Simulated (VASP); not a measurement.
# Mo16F (a cell with a defect) in VASP: single point with PBE+D3(BJ)

Aim: the single point of Mo16F (a cell with a defect) with PBE+D3(BJ).

Everything below comes from runs of VASP 6.6.1. Logs are shortened: lines on timing, memory, paths and dates and some standing lists are left out, and cuts for length are marked.

**1. The cell of the first run**

The cell holds a defect, 17 atoms: a = 6.300 Å, b = 6.300 Å, c = 6.300 Å, α = 90.00°, β = 90.00°, γ = 90.00°.

**2. Single point, PBE+D3(BJ)**

INCAR reads:

```
SYSTEM = Mo16F
PREC = Accurate ; ENCUT = 520
EDIFF = 1E-6 ; ISMEAR = -1
SIGMA = 0.1 ; LREAL = Auto
LASPH = .True. ; NELM = 60
ALGO = Normal ; ISIF = 2
LWAVE = .False. ; LCHARG = .True.
GGA = PE ; IVDW = 12
LELF = .True. ; LVHAR = .True.
NBANDS = 130
```

KPOINTS reads:

```
regular mesh
0
Gamma
  3 3 3
  0 0 0
```

POSCAR reads:

```
Mo16F
1.0
    6.3000000000      0.0000000000      0.0000000000
    0.0000000000      6.3000000000      0.0000000000
    0.0000000000      0.0000000000      6.3000000000
Mo F
16 1
Direct
    0.0048780952      0.0041747619     -0.0033244444
    0.4944977778      0.0041761905     -0.0033246032
    0.0001698413      0.4976823810      0.0031185714
    0.0001666667     -0.0022601587      0.5031700000
    0.2496823810      0.2482331746      0.2505449206
    0.4991990476      0.4976826984      0.0031282540
    0.4991958730     -0.0022828571      0.5031722222
    0.7496858730      0.2474939683      0.2487084127
    0.0363753968      0.4823184127      0.5185509524
    0.2496920635      0.7545142857      0.2463357143
    0.2496782540      0.2417866667      0.7590660317
    0.4630217460      0.4822857143      0.5185401587
    0.7496852381      0.7931168254      0.2077380952
    0.7496788889      0.2465114286      0.7543404762
    0.2496884127      0.7503046032      0.7526188889
    0.7496874603      0.7521441270      0.7533587302
    0.7496265079      0.5701877778      0.4306712698
```

Potentials or basis: VASP PAW PBE potentials, release 64 (Mo_sv, F).

Launch:

```sh
> cat potpaw_PBE.64/Mo_sv/POTCAR potpaw_PBE.64/F/POTCAR > POTCAR
> mpirun -np 1 vasp_std > vasp.out
```

OUTCAR:

```text
SYSTEM = Mo16F
   PREC = Accurate
   ENCUT = 520
   EDIFF = 1E-6
   ISMEAR = -1
   LREAL = Auto
   LASPH = .True.
   NELM = 60
   ISIF = 2
   GGA = PE
   IVDW = 12
 IVDW          = 12

 ion  position               nearest neighbor table
   1  0.005  0.004  0.997-  13 2.47  11 2.62  14 2.69   5 2.70  15 2.70  10 2.71  16 2.73   8 2.73
                             2 3.08   4 3.11   3 3.11   3 3.19   4 3.19   2 3.22
   2  0.494  0.004  0.997-  13 2.47  11 2.62  14 2.69  15 2.70   5 2.70  10 2.71  16 2.73   8 2.73
                             1 3.08   7 3.11   6 3.11   6 3.19   7 3.19   1 3.22
   3  0.000  0.498  0.003-   8 2.71   5 2.71  11 2.73  10 2.73  14 2.73  15 2.74  16 2.75  13 2.76
                             9 3.06   1 3.11   6 3.14   6 3.16   1 3.19   9 3.26
   4  0.000  0.998  0.503-  16 2.71  15 2.71  11 2.73  10 2.73  14 2.73   5 2.74   8 2.75  13 2.76
                             9 3.06   1 3.11   7 3.14   7 3.16   1 3.19   9 3.26
   5  0.250  0.248  0.251-  12 2.61   9 2.61   1 2.70   2 2.70   6 2.71   3 2.71   4 2.74   7 2.74
                            11 3.10  10 3.11   8 3.15   8 3.15  10 3.19  11 3.20
   6  0.499  0.498  0.003-   8 2.71   5 2.71  11 2.73  10 2.73  14 2.73  15 2.74  16 2.75  13 2.76
                            12 3.06   2 3.11   3 3.14   3 3.16   2 3.19  12 3.26
   7  0.499  0.998  0.503-  16 2.71  15 2.71  11 2.73  10 2.73  14 2.73   5 2.74   8 2.75  13 2.76
                            12 3.06   2 3.11   4 3.14   4 3.16   2 3.19  12 3.26
   8  0.750  0.247  0.249-  17 2.33   6 2.71   3 2.71   2 2.73   1 2.73   4 2.75   7 2.75  13 2.87
                            12 2.89   9 2.89  14 3.11   5 3.15   5 3.15  14 3.19  13 3.45
   9  0.036  0.482  0.519-  17 1.97  11 2.53  15 2.61   5 2.61  12 2.69  14 2.77  10 2.77  16 2.89
                             8 2.89   3 3.06   4 3.06   4 3.26   3 3.26  13 3.31
  10  0.250  0.755  0.246-   2 2.71   1 2.71   7 2.73   6 2.73   3 2.73   4 2.73   9 2.77  12 2.77
                            15 3.11   5 3.11  13 3.17  13 3.17   5 3.19  15 3.19
  11  0.250  0.242  0.759-   9 2.53  12 2.53   1 2.62   2 2.62   4 2.73   3 2.73   6 2.73   7 2.73
                             5 3.10  15 3.10  14 3.15  14 3.15  15 3.20   5 3.20
  12  0.463  0.482  0.519-  17 1.97  11 2.53   5 2.61  15 2.61   9 2.69  14 2.77  10 2.77   8 2.89
                            16 2.89   7 3.06   6 3.06   6 3.26   7 3.26  13 3.31
  13  0.750  0.793  0.208-  17 1.99   2 2.47   1 2.47   7 2.76   6 2.76   4 2.76   3 2.76   8 2.87
                            16 2.87  10 3.17  10 3.17  12 3.31   9 3.31  16 3.45   8 3.45
  14  0.750  0.247  0.754-   2 2.69   1 2.69   4 2.73   6 2.73   3 2.73   7 2.73  12 2.77   9 2.77
                            16 3.11   8 3.11  11 3.15  11 3.15   8 3.19  16 3.19
  15  0.250  0.750  0.753-   9 2.61  12 2.61   1 2.70   2 2.70   7 2.71   4 2.71   3 2.74   6 2.74
                            11 3.10  10 3.11  16 3.15  16 3.15  10 3.19  11 3.20
  16  0.750  0.752  0.753-  17 2.33   7 2.71   4 2.71   1 2.73   2 2.73   3 2.75   6 2.75  13 2.87
                             9 2.89  12 2.89  14 3.11  15 3.15  15 3.15  14 3.19  13 3.45
  17  0.750  0.570  0.431-  12 1.97   9 1.97  13 1.99  16 2.33   8 2.33

  LATTYP: Found a simple cubic cell.
 ALAT       =     6.3000000000

  Lattice vectors:

 A1 = (   6.3000000000,   0.0000000000,   0.0000000000)
 A2 = (   0.0000000000,   6.3000000000,   0.0000000000)
 A3 = (   0.0000000000,   0.0000000000,   6.3000000000)

Analysis of symmetry for initial positions (statically):
=====================================================================
 Subroutine PRICEL returns:
 Original cell was already a primitive cell.

 Routine SETGRP: Setting up the symmetry group for a
 simple cubic supercell.

 Subroutine GETGRP returns: Found  1 space group operations
 (whereof  1 operations were pure point group operations)
 out of a pool of 48 trial point group operations.

The static configuration has the point symmetry C_1 .

Analysis of symmetry for dynamics (positions and initial velocities):
=====================================================================
 Subroutine PRICEL returns:
 Original cell was already a primitive cell.

 Routine SETGRP: Setting up the symmetry group for a
 simple cubic supercell.

 Subroutine GETGRP returns: Found  1 space group operations
 (whereof  1 operations were pure point group operations)
 out of a pool of 48 trial point group operations.

The dynamic configuration has the point symmetry C_1 .

 Subroutine INISYM returns: Found  1 space group operations
 (whereof  1 operations are pure point group operations),
 and found     1 'primitive' translations

----------------------------------------------------------------------------------------

                                     Primitive cell

  volume of cell :     250.0470

  direct lattice vectors                    reciprocal lattice vectors
     6.300000000  0.000000000  0.000000000     0.158730159  0.000000000  0.000000000
     0.000000000  6.300000000  0.000000000     0.000000000  0.158730159  0.000000000
     0.000000000  0.000000000  6.300000000     0.000000000  0.000000000  0.158730159

  length of vectors
     6.300000000  6.300000000  6.300000000     0.158730159  0.158730159  0.158730159

  position of ions in fractional coordinates (direct lattice)
     0.004878095  0.004174762  0.996675556
     0.494497778  0.004176190  0.996675397
     0.000169841  0.497682381  0.003118571
     0.000166667  0.997739841  0.503170000
     0.249682381  0.248233175  0.250544921
     0.499199048  0.497682698  0.003128254
[... 9 lines left out ...]
     0.749687460  0.752144127  0.753358730
     0.749626508  0.570187778  0.430671270

  ion indices of the primitive-cell ions
   primitive index   ion index
                 1           1
                 2           2
                 3           3
                 4           4
                 5           5
                 6           6
[... 9 lines left out ...]
                16          16
                17          17

----------------------------------------------------------------------------------------

 KPOINTS: regular mesh

Automatic generation of k-mesh.
 Grid dimensions read from file:
 generate k-points for:    3    3    3

 Generating k-lattice:

  Cartesian coordinates                     Fractional coordinates (reciprocal lattice)
     0.052910053  0.000000000  0.000000000     0.333333333  0.000000000  0.000000000
     0.000000000  0.052910053  0.000000000     0.000000000  0.333333333  0.000000000
     0.000000000  0.000000000  0.052910053     0.000000000  0.000000000  0.333333333

  Length of vectors
     0.052910053  0.052910053  0.052910053

  Shift w.r.t. Gamma in fractional coordinates (k-lattice)
     0.000000000  0.000000000  0.000000000

 Subroutine IBZKPT returns following result:
 ===========================================

 Found     14 irreducible k-points:

 Following reciprocal coordinates:
            Coordinates               Weight
  0.000000  0.000000  0.000000      1.000000
  0.333333  0.000000  0.000000      2.000000
  0.000000  0.333333  0.000000      2.000000
  0.000000  0.000000  0.333333      2.000000
  0.333333  0.333333  0.000000      2.000000
  0.000000  0.333333  0.333333      2.000000
  0.333333  0.000000  0.333333      2.000000
 -0.333333  0.333333  0.000000      2.000000
 -0.333333  0.000000  0.333333      2.000000
  0.000000 -0.333333  0.333333      2.000000
  0.333333  0.333333  0.333333      2.000000
 -0.333333  0.333333  0.333333      2.000000
 -0.333333 -0.333333  0.333333      2.000000
  0.333333 -0.333333  0.333333      2.000000
   k-points           NKPTS =     14   k-points in BZ     NKDIM =     14   number of bands    NBANDS=    130
   number of dos      NEDOS =    301   number of ions     NIONS =     17
   total plane-waves  NPLWV = 110592
   dimension x,y,z NGX =    48 NGY =   48 NGZ =   48
   dimension x,y,z NGXF=    96 NGYF=   96 NGZF=   96
   ions per type =              16   1
   NGX,Y,Z   is equivalent  to a cutoff of  12.67, 12.67, 12.67 a.u.
   NGXF,Y,Z  is equivalent  to a cutoff of  25.33, 25.33, 25.33 a.u.
 SYSTEM =  Mo16F
   PREC   = accura    normal or accurate (medium, high low for compatibility)
   ISTART =      0    job   : 0-new  1-cont  2-samecut
   ICHARG =      2    charge: 1-file 2-atom 10-const
   ISPIN  =      1    spin polarized calculation?
   LNONCOLLINEAR =      F non collinear calculations
   LSORBIT =      F    spin-orbit coupling
   LASPH  =      T    aspherical Exc in radial PAW
   ENCUT  =  520.0 eV  38.22 Ry    6.18 a.u.  11.71 11.71 11.71*2*pi/ulx,y,z
   NELM   =     60;   NELMIN=  2; NELMDL= -5     # of ELM steps
   EDIFF  = 0.1E-05   stopping-criterion for ELM
   LREAL  =      T    real-space projection
   EDIFFG = 0.1E-04   stopping-criterion for IOM
   NSW    =      0    number of steps for IOM
   IBRION =     -1    ionic relax: 0-MD 1-quasi-New 2-CG
   NFREE  =      0    steps in history (QN), initial steepest desc. (CG)
   ISIF   =      2    stress and relaxation
   ISYM   =      2    0-nonsym 1-usesym 2-fastsym
   POTIM  = 0.5000    time-step for ionic-motion
   TEBEG  =    0.0;   TEEND  =   0.0 temperature during run
   PSTRESS=    0.0 pullay stress
   NELECT =     231.0000    total number of electrons
   NUPDOWN=      -1.0000    fix difference up-down
   EMIN   =  10.00;   EMAX   =-10.00  energy-range for DOS
   EFERMI =   0.00;   METHOD = LEGACY
   ISMEAR =    -1;   SIGMA  =   0.10  broadening in eV -4-tet -1-fermi 0-gaus
   EFERMI_NEDOS =   21; number of points for ismear=-14 and -15
   IALGO  =     38    algorithm
   IMIX   =      4    mixing-type and parameters
     AMIX     =   0.40;   BMIX     =  1.00
     AMIX_MAG =   1.60;   BMIX_MAG =  1.00
  volume/ion in A,a.u.               =      14.71        99.26
  Fermi-wavevector in a.u.,A,eV,Ry     =   1.594428  3.013032 34.588744  2.542201
  Thomas-Fermi vector in A             =   2.692504
   LORBIT       =      0    0 simple, 1 ext, 2 COOP (PROOUT), +10 PAW based schemes
   GGA     = PE    functional components
   LHFCALC =     F    Hartree Fock is set to
   AEXX    =    0.0000 exact exchange contribution
   IVDW    =    12    specifies the selected vdW correction
   LEPSILON=     F    determine dielectric tensor
   LRPA    =     F    only Hartree local field effects (RPA)
 non-spin polarized calculation
  energy-cutoff  :      520.00
  volume of cell :      250.05
 maximum number of plane-waves:      6763
   NGX = 23   NGY = 23   NGZ = 23

 number of electron     231.0000006 magnetization

 Free energy of the ion-electron system (eV)
  ---------------------------------------------------
  ext. energy  EPLUGINS =         0.00000000
  ---------------------------------------------------
  free energy    TOTEN  =      -174.33610880 eV

  energy without entropy =     -173.98729140  energy(sigma->0) =     -174.16170010

 E-fermi :  12.9051     XC(G=0): -13.4972

 val. band max:       12.8986196350   @ k =   0.0000   0.3333   0.3333
 cond. band min:      12.9501339944   @ k =   0.0000   0.3333   0.3333
 fundamental gap:      0.0515143594
 Fermi energy:        12.9051025841

 k-point     1 :       0.0000    0.0000    0.0000
  band No.  band energies     occupation
      1     -48.3846      2.00000
      2     -48.2478      2.00000
      3     -48.1717      2.00000
      4     -48.1561      2.00000
      5     -48.1358      2.00000
      6     -48.0835      2.00000
[... 119 lines left out ...]
    126      14.5943      0.00000
    127      14.5969      0.00000

 k-point     2 :       0.3333    0.0000    0.0000
  band No.  band energies     occupation
      1     -48.3526      2.00000
      2     -48.2791      2.00000
      3     -48.1753      2.00000
      4     -48.1707      2.00000
      5     -48.1312      2.00000
      6     -48.1232      2.00000
[... 1679 lines left out ...]
    126      14.2599      0.00000
    127      14.3843      0.00000
 [bands above 127 left out]

------------------------ aborting loop because EDIFF is reached ----------------------------------------

 Edisp (eV)  -11.71563

 E8    (eV) :    -5.4850

  FORCE on cell =-STRESS in cart. coord.  units (eV):
  Direction    XX          YY          ZZ          XY          YZ          ZX
  --------------------------------------------------------------------------------------
  -------------------------------------------------------------------------------------
  Total      18.49271    10.43417    10.43191     0.00866    -5.98164    -0.00743
  in kB     118.49210    66.85700    66.84254     0.05549   -38.32738    -0.04762
  external pressure =       84.06 kB  Pullay stress =        0.00 kB

 VOLUME and BASIS-vectors are now :
 -----------------------------------------------------------------------------
  energy-cutoff  :      520.00
  volume of cell :      250.05
      direct lattice vectors                 reciprocal lattice vectors
     6.300000000  0.000000000  0.000000000     0.158730159  0.000000000  0.000000000
     0.000000000  6.300000000  0.000000000     0.000000000  0.158730159  0.000000000
     0.000000000  0.000000000  6.300000000     0.000000000  0.000000000  0.158730159

 POSITION                                       TOTAL-FORCE (eV/Angst)
 -----------------------------------------------------------------------------------
      0.03073      0.02630      6.27906         0.006476      0.004326     -0.003638
      3.11534      0.02631      6.27905        -0.006596      0.004276     -0.003768
      0.00107      3.13540      0.01965        -0.002175      0.006393      0.001594
      0.00105      6.28576      3.16997        -0.001988     -0.001888     -0.006737
      1.57300      1.56387      1.57843         0.000191     -0.003235     -0.008317
      3.14495      3.13540      0.01971         0.002287      0.006344      0.000343
[... 9 lines left out ...]
      4.72303      4.73851      4.74616        -0.000190      0.008220      0.009213
      4.72265      3.59218      2.71323         0.013476     -0.006827      0.007287
 -----------------------------------------------------------------------------------
    total drift:                               -0.000888      0.001381     -0.000168

  FREE ENERGIE OF THE ION-ELECTRON SYSTEM (eV)
  ---------------------------------------------------
  free  energy   TOTEN  =      -186.0517399804 eV

  energy  without entropy=     -185.7029225851  energy(sigma->0) =     -185.87733128
```

Run time: 24 min. Hardware: 1 thread of Intel Xeon 8259CL, shared host; peak memory 0.47 GiB.

What came out:

```yaml
Free_energy: -186.0517 eV
Pressure: 8.4 GPa
Largest_force: 0.071 eV/Å
Band_gap_on_the_k_mesh: zero (an odd number of electrons rules out a gap without spin polarisation)
Dispersion_energy_per_atom: -0.689 eV
```

Forces in eV/Å, atoms in the order of the input:
```
Mo   0.006  0.004 -0.004
Mo  -0.007  0.004 -0.004
Mo  -0.002  0.006  0.002
Mo  -0.002 -0.002 -0.007
Mo   0.000 -0.003 -0.008
Mo   0.002  0.006  0.000
Mo   0.002  0.000 -0.006
Mo   0.000 -0.009 -0.009
Mo   0.054 -0.009  0.009
Mo   0.000  0.001 -0.001
Mo   0.000 -0.014  0.014
Mo  -0.069 -0.012  0.013
Mo   0.000  0.016 -0.017
Mo   0.001  0.002 -0.002
Mo   0.000  0.009  0.002
Mo   0.000  0.008  0.009
F    0.013 -0.007  0.007
```

Levels at points of the mesh, in eV from the Fermi level:
```csv
k point,band 112,band 113,band 114,band 115,band 116,band 117,band 118,band 119
"(0.00, 0.00, 0.00)",-0.58,-0.34,-0.18,-0.01,0.22,0.30,0.72,0.93
```

The gap in the log of VASP goes by the Fermi energy; the results here count the filled bands.